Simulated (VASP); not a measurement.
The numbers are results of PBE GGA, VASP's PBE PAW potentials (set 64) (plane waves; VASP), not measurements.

VASP ran on this input.

**POSCAR**
```
C
1
    0.0000000000     1.7835000000     1.7835000000
    1.7835000000     0.0000000000     1.7835000000
    1.7835000000     1.7835000000     0.0000000000
C
2
Direct
  0.0000000000   0.0000000000   0.0000000000
  0.2500000000   0.2500000000   0.2500000000
```

**KPOINTS**
```
kpoints
0
Gamma
6 6 6
```

INCAR:
```
SYSTEM = C
PREC = Normal; ENCUT = 500; LREAL = .FALSE.
LASPH = .TRUE.; NBANDS = 120
EDIFF = 1E-8; NELM = 1; ALGO = Exact
ISMEAR = 0; SIGMA = 0.01
GGA = PE
LWAVE = .TRUE.; LCHARG = .FALSE.
LOPTICS = .TRUE.
```

POTCAR, in this order: C_GW_new (PBE.64 set). Program: vasp_std. Read from the step before: WAVECAR.

Output

### OSZICAR
```
       N       E                     dE             d eps       ncg     rms          rms(c)
DIA:   1    -0.181840017432E+02   -0.18184E+02    0.00000E+00     0   0.000E+00
   1 F= -.18184002E+02 E0= -.18184002E+02  d E =0.000000E+00
 imaginary and real dielectric function
```

OUTCAR:
```


 plasma frequency squared (from intraband transitions) (eV^2)
  --------------------------------------------------------------------------------------
       0.000       0.000       0.000
       0.000       0.000       0.000
       0.000       0.000       0.000

 plasma frequency squared (from interband transitions, int dw w eps(2)(w)) (eV^2)
  --------------------------------------------------------------------------------------
    1001.963       0.000       0.000      -0.000       0.000       0.000
       0.000       0.000    1001.963       0.000      -0.000      -0.000
       0.000      -0.000      -0.000       0.000    1001.963       0.000
```
(Selected blocks of OUTCAR.)

**OUTCAR**
```
 val. band max:       12.6857936255   @ k =   0.0000   0.0000   0.0000

 cond. band min:      16.8384803674   @ k =   0.3333   0.3333   0.0000



 k-point     1 :       0.0000    0.0000    0.0000
  band No.  band energies     occupation
      1      -8.7852      2.00000
      2      12.6856      2.00000
      3      12.6858      2.00000
      4      12.6858      2.00000
      5      18.2878      0.00000
      6      18.2880      0.00000
      7      18.2880      0.00000
      8      26.0359      0.00000
      9      31.9882      0.00000
     10      39.2067      0.00000
     11      39.2067      0.00000
     12      40.2359      0.00000
     13      40.2359      0.00000
     14      40.2359      0.00000
     15      47.4959      0.00000
     16      59.8770      0.00000
     17      59.8775      0.00000
     18      59.8775      0.00000
     19      79.6572      0.00000
     20      79.6573      0.00000
     21      79.6573      0.00000
     22      84.1084      0.00000
     23      84.1084      0.00000
     24      87.0952      0.00000
     25      87.0952      0.00000
     26      87.0953      0.00000
     27      91.7039      0.00000
     28      91.7043      0.00000
     29      91.7043      0.00000
     30      99.8067      0.00000
     31     111.0691      0.00000
     32     111.0692      0.00000
     33     111.0692      0.00000
     34     116.8257      0.00000
     35     116.8257      0.00000
     36     116.9449      0.00000
     37     116.9449      0.00000
     38     116.9449      0.00000
     39     117.1369      0.00000
     40     117.1369      0.00000
     41     121.8863      0.00000
     42     121.8863      0.00000
     43     121.8863      0.00000
     44     123.0271      0.00000
     45     123.0271      0.00000
     46     123.0273      0.00000
     47     124.2846      0.00000
     48     124.2846      0.00000
     49     124.2847      0.00000
     50     125.8060      0.00000
     51     132.0807      0.00000
     52     133.2814      0.00000
...
```

This step starts from the orbitals of the step before and does a single exact diagonalization, which supplies the many empty bands.

The compound is C in the diamond structure. The cell was not relaxed at this level. The k-mesh is coarse (spacing up to 0.51 per Å, 2π included), so the numbers may not be converged in it.
